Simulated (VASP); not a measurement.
# SnF (R3m) in VASP: equation of state

Aim: energy against volume of SnF in PBE, for its equilibrium volume and stiffness.

All numbers are computed with VASP 6.6.1; they aren't measurements. Logs are shortened: lines on timing, memory, paths and dates and some standing lists are left out, and cuts for length are marked.

### 1 The crystal as given

It takes space group R3m (No. 160, trigonal). The conventional cell has a = 3.308 Å, b = 3.308 Å, c = 12.973 Å, α = 90.00°, β = 90.00°, γ = 120.00°. Around Sn (site symmetry 3m) lie 1 F at 2.11 Å. F (site symmetry 3m) has 1 Sn at 2.11 Å as nearest neighbours.

The cell was built by a generator and needn't be a form met in nature.

### 2 Equation of state, PBE, 19.26 Å³/atom (volume scaled by 0.94)

The input, INCAR:

```
ALGO     = Normal         # electronic algorithm
EDIFF    = 1E-7           # SCF threshold, eV
ENCUT    = 520            # plane-wave cutoff, eV
GGA      = PE             # functional
ISIF     = 2              # what is computed and relaxed
ISMEAR   = -1             # smearing method
LASPH    = T              # aspherical terms in the spheres
LCHARG   = F              # write CHGCAR
LREAL    = F              # projectors in reciprocal space
LWAVE    = F              # write WAVECAR
NBANDS   = 18             # bands
NELM     = 60             # most SCF steps
PREC     = Accurate       # precision mode
SIGMA    = 0.05           # smearing width, eV
```

The input, KPOINTS:

```
k-points
0
Gamma
  9 9 9
```

The input, POSCAR:

```
SnF
1.0
    1.6201962404      0.9354263669      4.2360242099
   -1.6201962404      0.9354263669      4.2360242099
    0.0000000000     -1.8708429380      4.2360242099
Sn F
1 1
Direct
    0.9569200000      0.9569200000      0.9569200000
    0.7943200000      0.7943200000      0.7943200000
```

Potentials or basis: VASP PAW PBE potentials, release 64 (Sn_d, F).

The run is started by

```sh
$ cat potpaw_PBE.64/Sn_d/POTCAR potpaw_PBE.64/F/POTCAR > POTCAR
$ mpirun -np 1 vasp_std > vasp.out
```

OUTCAR:

```text
EDIFF = 1E-7
   ENCUT = 520
   GGA = PE
   ISIF = 2
   ISMEAR = -1
   LASPH = T
   LREAL = F
   NELM = 60
   PREC = Accurate

 Found     85 irreducible k-points:

 Following reciprocal coordinates:
            Coordinates               Weight
  0.000000  0.000000  0.000000      1.000000
  0.111111  0.000000 -0.000000      6.000000
  0.222222 -0.000000 -0.000000      6.000000
  0.333333 -0.000000  0.000000      6.000000
  0.444444 -0.000000 -0.000000      6.000000
  0.111111  0.111111 -0.000000      6.000000
   k-points           NKPTS =     85   k-points in BZ     NKDIM =     85   number of bands    NBANDS=     18
   number of dos      NEDOS =    301   number of ions     NIONS =      2
   total plane-waves  NPLWV =  46656
   dimension x,y,z NGX =    36 NGY =   36 NGZ =   36
   dimension x,y,z NGXF=    72 NGYF=   72 NGZF=   72
   ions per type =               1   1
   NGX,Y,Z   is equivalent  to a cutoff of  12.92, 12.92, 12.92 a.u.
   NGXF,Y,Z  is equivalent  to a cutoff of  25.85, 25.85, 25.85 a.u.
 SYSTEM =  unknown system
   PREC   = accura    normal or accurate (medium, high low for compatibility)
   ISTART =      0    job   : 0-new  1-cont  2-samecut
   ICHARG =      2    charge: 1-file 2-atom 10-const
   ISPIN  =      1    spin polarized calculation?
   LNONCOLLINEAR =      F non collinear calculations
   LSORBIT =      F    spin-orbit coupling
   LASPH  =      T    aspherical Exc in radial PAW
   ENCUT  =  520.0 eV  38.22 Ry    6.18 a.u.   8.61  8.61  8.61*2*pi/ulx,y,z
   NELM   =     60;   NELMIN=  2; NELMDL= -5     # of ELM steps
   EDIFF  = 0.1E-06   stopping-criterion for ELM
   LREAL  =      F    real-space projection
   EDIFFG = 0.1E-05   stopping-criterion for IOM
   NSW    =      0    number of steps for IOM
   IBRION =     -1    ionic relax: 0-MD 1-quasi-New 2-CG
   NFREE  =      0    steps in history (QN), initial steepest desc. (CG)
   ISIF   =      2    stress and relaxation
   ISYM   =      2    0-nonsym 1-usesym 2-fastsym
   POTIM  = 0.5000    time-step for ionic-motion
   TEBEG  =    0.0;   TEEND  =   0.0 temperature during run
   PSTRESS=    0.0 pullay stress
   NELECT =      21.0000    total number of electrons
   NUPDOWN=      -1.0000    fix difference up-down
   EMIN   =  10.00;   EMAX   =-10.00  energy-range for DOS
   EFERMI =   0.00;   METHOD = LEGACY
   ISMEAR =    -1;   SIGMA  =   0.05  broadening in eV -4-tet -1-fermi 0-gaus
   EFERMI_NEDOS =   21; number of points for ismear=-14 and -15
   IALGO  =     38    algorithm
   IMIX   =      4    mixing-type and parameters
     AMIX     =   0.40;   BMIX     =  1.00
     AMIX_MAG =   1.60;   BMIX_MAG =  1.00
  volume/ion in A,a.u.               =      19.26       129.97
  Fermi-wavevector in a.u.,A,eV,Ry     =   1.337374  2.527270 24.334953  1.788569
  Thomas-Fermi vector in A             =   2.465927
   LORBIT       =      0    0 simple, 1 ext, 2 COOP (PROOUT), +10 PAW based schemes
   GGA     = PE    functional components
   LHFCALC =     F    Hartree Fock is set to
   AEXX    =    0.0000 exact exchange contribution
   IVDW    =     0    specifies the selected vdW correction
   LEPSILON=     F    determine dielectric tensor
   LRPA    =     F    only Hartree local field effects (RPA)
 non-spin polarized calculation
  energy-cutoff  :      520.00
  volume of cell :       38.52
 maximum number of plane-waves:      1050
   NGX = 17   NGY = 17   NGZ = 17

 number of electron      20.9999996 magnetization

 Free energy of the ion-electron system (eV)
  ---------------------------------------------------
  ext. energy  EPLUGINS =         0.00000000
  ---------------------------------------------------
  free energy    TOTEN  =        -8.61500036 eV

  energy without entropy =       -8.61357639  energy(sigma->0) =       -8.61428837

 E-fermi :   5.8435     XC(G=0):  -9.7858

 val. band max:        5.8227983903   @ k =   0.4444   0.4444   0.4444
 cond. band min:       5.8813395770   @ k =  -0.2222  -0.2222   0.1111
 fundamental gap:      0.0585411868
 Fermi energy:         5.8434593608

 k-point     1 :       0.0000    0.0000    0.0000
  band No.  band energies     occupation
      1     -18.2220      2.00000
      2     -15.9715      2.00000
      3     -15.9715      2.00000
      4     -15.8676      2.00000
      5     -15.8676      2.00000
      6     -15.7315      2.00000
[... 10 lines left out ...]
     17      19.1055      0.00000
     18      20.6692      0.00000

 k-point     2 :       0.1111    0.0000   -0.0000
  band No.  band energies     occupation
      1     -18.2039      2.00000
      2     -15.9761      2.00000
      3     -15.9488      2.00000
      4     -15.8797      2.00000
      5     -15.8704      2.00000
      6     -15.7136      2.00000
[... 10 lines left out ...]
     17      20.0620      0.00000
     18      21.3317      0.00000

 k-point     3 :       0.2222   -0.0000   -0.0000
  band No.  band energies     occupation
      1     -18.1574      2.00000
      2     -15.9930      2.00000
      3     -15.9084      2.00000
      4     -15.8907      2.00000
      5     -15.8776      2.00000
      6     -15.6649      2.00000
[... 10 lines left out ...]
     17      21.2529      0.00000
     18      21.3498      0.00000

 k-point     4 :       0.3333   -0.0000    0.0000
  band No.  band energies     occupation
      1     -18.1038      2.00000
      2     -16.0175      2.00000
      3     -15.9386      2.00000
      4     -15.8858      2.00000
      5     -15.8236      2.00000
      6     -15.6066      2.00000
[... 10 lines left out ...]
     17      19.7177      0.00000
     18      21.5236      0.00000

 k-point     5 :       0.4444   -0.0000   -0.0000
  band No.  band energies     occupation
      1     -18.0690      2.00000
      2     -16.0353      2.00000
      3     -15.9572      2.00000
      4     -15.8911      2.00000
      5     -15.7794      2.00000
      6     -15.5681      2.00000
[... 10 lines left out ...]
     17      19.0914      0.00000
     18      21.5395      0.00000

 k-point     6 :       0.1111    0.1111   -0.0000
  band No.  band energies     occupation
      1     -18.1999      2.00000
      2     -15.9757      2.00000
      3     -15.9488      2.00000
      4     -15.8801      2.00000
      5     -15.8698      2.00000
      6     -15.7173      2.00000
[... 10 lines left out ...]
     17      20.1897      0.00000
     18      21.4809      0.00000

 [... further k-points ...]

------------------------ aborting loop because EDIFF is reached ----------------------------------------

  FORCE on cell =-STRESS in cart. coord.  units (eV):
  Direction    XX          YY          ZZ          XY          YZ          ZX
  --------------------------------------------------------------------------------------
  -------------------------------------------------------------------------------------
  Total        0.4084045      0.4084066      1.8034597      0.0000000      0.0000014     -0.0000000
  in kB       16.9869617     16.9870476     75.0121515      0.0000000      0.0000578     -0.0000000
  external PRESSURE =      36.3287203 kB  Pullay stress =       0.0000000 kB

 VOLUME and BASIS-vectors are now :
 -----------------------------------------------------------------------------
  energy-cutoff  :      520.00
  volume of cell :       38.52
      direct lattice vectors                 reciprocal lattice vectors
     1.620196240  0.935426367  4.236024210     0.308604592  0.178172494  0.078690002
    -1.620196240  0.935426367  4.236024210    -0.308604592  0.178172494  0.078690002
     0.000000000 -1.870842938  4.236024210     0.000000000 -0.356344987  0.078690414

 POSITION                                       TOTAL-FORCE (eV/Angst)
 -----------------------------------------------------------------------------------
      0.00000      0.00001     12.16061         0.000000      0.000000      0.474609
      0.00000      0.00001     10.09428         0.000000     -0.000000     -0.474609
 -----------------------------------------------------------------------------------
    total drift:                               -0.000000     -0.000002      0.000143

  FREE ENERGIE OF THE ION-ELECTRON SYSTEM (eV)
  ---------------------------------------------------
  free  energy   TOTEN  =        -8.6150003584 eV

  energy  without entropy=       -8.6135763873  energy(sigma->0) =       -8.61428837
```

Wall time 73 s (1 thread of Intel Xeon Platinum 8488C (Sapphire Rapids), shared host); peak memory 0.23 GiB.

Results:

| Quantity | Value |
| --- | --- |
| Free energy | -8.6150 eV |
| Pressure | 3.6 GPa |
| Largest force | 0.475 eV/Å |
| Band gap on the k mesh | none (metal or under the smearing width) |

Caveat: an odd number of electrons without spin polarisation forces a metal; a magnetic or distorted state may lie lower.

### 3 Equation of state, PBE, 19.67 Å³/atom (volume scaled by 0.96)

The input, INCAR:

```
  ALGO = Normal
  EDIFF = 1E-7
  ENCUT = 520
  GGA = PE
  ISIF = 2
  ISMEAR = -1
  LASPH = T
  LCHARG = F
  LREAL = F
  LWAVE = F
  NBANDS = 18
  NELM = 100
  PREC = Accurate
  SIGMA = 0.05
```

KPOINTS is that of step 2.

The input, POSCAR:

```
SnF
1.0
    1.6316064490      0.9420140936      4.2658563492
   -1.6316064490      0.9420140936      4.2658563492
    0.0000000000     -1.8840183224      4.2658563492
Sn F
1 1
Direct
    0.9569200000      0.9569200000      0.9569200000
    0.7943200000      0.7943200000      0.7943200000
```

Potentials or basis: VASP PAW PBE potentials, release 64 (Sn_d, F).

The run is started by

```sh
$ cat potpaw_PBE.64/Sn_d/POTCAR potpaw_PBE.64/F/POTCAR > POTCAR
$ mpirun -np 1 vasp_std > vasp.out
```

It took 72 s on 1 thread of Intel Xeon Platinum 8488C (Sapphire Rapids), shared host; peak memory 0.23 GiB.

The run converged. Its results:

| Quantity | Value |
| --- | --- |
| Free energy | -8.6309 eV |
| Pressure | 2.2 GPa |
| Largest force | 0.323 eV/Å |
| Band gap on the k mesh | none (metal or under the smearing width) |

Caveat: an odd number of electrons without spin polarisation forces a metal; a magnetic or distorted state may lie lower.

### 4 Equation of state, PBE, 20.08 Å³/atom (volume scaled by 0.98)

The input, INCAR:

```
SYSTEM = SnF
PREC = Accurate
ENCUT = 520
EDIFF = 1E-7
ISMEAR = -1
SIGMA = 0.05
LREAL = .FALSE.
LASPH = .TRUE.
NELM = 100
ALGO = Normal
ISIF = 2
LWAVE = .FALSE.
LCHARG = .FALSE.
GGA = PE
NBANDS = 18
```

The input, KPOINTS:

```
regular mesh
0
G
  9 9 9
  0 0 0
```

The input, POSCAR:

```
SnF
1.0
    1.6428592628      0.9485109478      4.2952769779
   -1.6428592628      0.9485109478      4.2952769779
    0.0000000000     -1.8970119628      4.2952769779
Sn F
1 1
Direct
    0.9569200000      0.9569200000      0.9569200000
    0.7943200000      0.7943200000      0.7943200000
```

The run is started by

```sh
$ cat potpaw_PBE.64/Sn_d/POTCAR potpaw_PBE.64/F/POTCAR > POTCAR
$ mpirun -np 1 vasp_std > vasp.out
```

Run time: 50 s. Hardware: 1 thread of Intel Xeon Platinum 8488C (Sapphire Rapids), shared host; peak memory 0.22 GiB.

It converged, with:

* Free energy: -8.6395 eV
* Pressure: 0.8 GPa
* Largest force: 0.184 eV/Å
* Band gap on the k mesh: none (metal or under the smearing width)

Caveat: an odd number of electrons without spin polarisation forces a metal; a magnetic or distorted state may lie lower.

### 5 Equation of state, PBE, 20.90 Å³/atom (volume scaled by 1.02)

The input, INCAR:

```
PREC = Accurate
ENCUT = 520
EDIFF = 1E-7
ISMEAR = -1
SIGMA = 0.05
LREAL = False
LASPH = True
NELM = 60
ALGO = Normal
ISIF = 2
LWAVE = False
LCHARG = False
GGA = PE
NBANDS = 18
```

The input, KPOINTS:

```
Automatic mesh
0
Gamma
  9 9 9
```

The input, POSCAR:

```
SnF
1.0
    1.6649136967      0.9612441578      4.3529385830
   -1.6649136967      0.9612441578      4.3529385830
    0.0000000000     -1.9224782494      4.3529385830
Sn F
1 1
Direct
    0.9569200000      0.9569200000      0.9569200000
    0.7943200000      0.7943200000      0.7943200000
```

The run is started by

```sh
$ cat potpaw_PBE.64/Sn_d/POTCAR potpaw_PBE.64/F/POTCAR > POTCAR
$ mpirun -np 1 vasp_std > vasp.out
```

Wall time 75 s (1 thread of Intel Xeon Platinum 8488C (Sapphire Rapids), shared host); peak memory 0.23 GiB.

The run converged. Its results:

```yaml
Free_energy: -8.6383 eV
Pressure: -1.4 GPa
Largest_force: 0.064 eV/Å
Band_gap_on_the_k_mesh: none (metal or under the smearing width)
```

Caveat: an odd number of electrons without spin polarisation forces a metal; a magnetic or distorted state may lie lower.

### 6 Equation of state, PBE, 21.31 Å³/atom (volume scaled by 1.04)

The input, INCAR:

```
SYSTEM = SnF
PREC = Accurate
ENCUT = 520
EDIFF = 1E-7
ISMEAR = -1
SIGMA = 0.05
LREAL = .False.
LASPH = .True.
NELM = 80
ALGO = Normal
ISIF = 2
LWAVE = .False.
LCHARG = .False.
GGA = PE
NBANDS = 18
```

The input, KPOINTS:

```
Automatic mesh
0
Gamma
  9 9 9
  0 0 0
```

The input, POSCAR:

```
SnF
1.0
    1.6757251275      0.9674861779      4.3812052099
   -1.6757251275      0.9674861779      4.3812052099
    0.0000000000     -1.9349622242      4.3812052099
Sn F
1 1
Direct
    0.9569200000      0.9569200000      0.9569200000
    0.7943200000      0.7943200000      0.7943200000
```

Potentials or basis: VASP PAW PBE potentials, release 64 (Sn_d, F).

The run is started by

```sh
$ cat potpaw_PBE.64/Sn_d/POTCAR potpaw_PBE.64/F/POTCAR > POTCAR
$ mpirun -np 1 vasp_std > vasp.out
```

It took 86 s on 1 thread of Intel Xeon Platinum 8488C (Sapphire Rapids), shared host; peak memory 0.23 GiB.

The run converged. Its results:

* Free energy: -8.6298 eV
* Pressure: -2.3 GPa
* Largest force: 0.173 eV/Å
* Band gap on the k mesh: none (metal or under the smearing width)

Caveat: an odd number of electrons without spin polarisation forces a metal; a magnetic or distorted state may lie lower.

### 7 Equation of state, PBE, 21.72 Å³/atom (volume scaled by 1.06)

The input, INCAR:

```
SYSTEM = SnF
ALGO = Normal
EDIFF = 1E-7
ENCUT = 520
GGA = PE
ISIF = 2
ISMEAR = -1
LASPH = .TRUE.
LCHARG = .FALSE.
LREAL = .FALSE.
LWAVE = .FALSE.
NBANDS = 18
NELM = 80
PREC = Accurate
SIGMA = 0.05
```

The input, KPOINTS:

```
k-points
0
G
  9 9 9
  0 0 0
```

The input, POSCAR:

```
SnF
1.0
    1.6863988238      0.9736486764      4.4091117280
   -1.6863988238      0.9736486764      4.4091117280
    0.0000000000     -1.9472871566      4.4091117280
Sn F
1 1
Direct
    0.9569200000      0.9569200000      0.9569200000
    0.7943200000      0.7943200000      0.7943200000
```

The run is started by

```sh
$ cat potpaw_PBE.64/Sn_d/POTCAR potpaw_PBE.64/F/POTCAR > POTCAR
$ mpirun -np 1 vasp_std > vasp.out
```

Wall time 78 s (1 thread of Intel Xeon Platinum 8488C (Sapphire Rapids), shared host); peak memory 0.23 GiB.

It converged, with:

```yaml
Free_energy: -8.6167 eV
Pressure: -3.2 GPa
Largest_force: 0.275 eV/Å
Band_gap_on_the_k_mesh: none (metal or under the smearing width)
```

Caveat: an odd number of electrons without spin polarisation forces a metal; a magnetic or distorted state may lie lower.

### 8 Equation of state, PBE

No new run: the results of the series are fitted here.

Results:

```
Equilibrium volume                        : 20.44 Å³/atom
Bulk modulus at fixed shape and positions : 56 GPa
Pressure derivative of the bulk modulus   : 4.7
```

Energy against volume, from the lowest point:
```tsv
volume (Å³/atom)	energy (meV/atom)
19.260	13.40
19.670	5.47
20.080	1.14
20.489	0.00
20.899	1.73
21.309	6.00
21.719	12.53
```

Caveat: the cell was scaled at fixed shape and fractional positions, which overstates the stiffness of a crystal with free parameters, most of all of layers and chains.
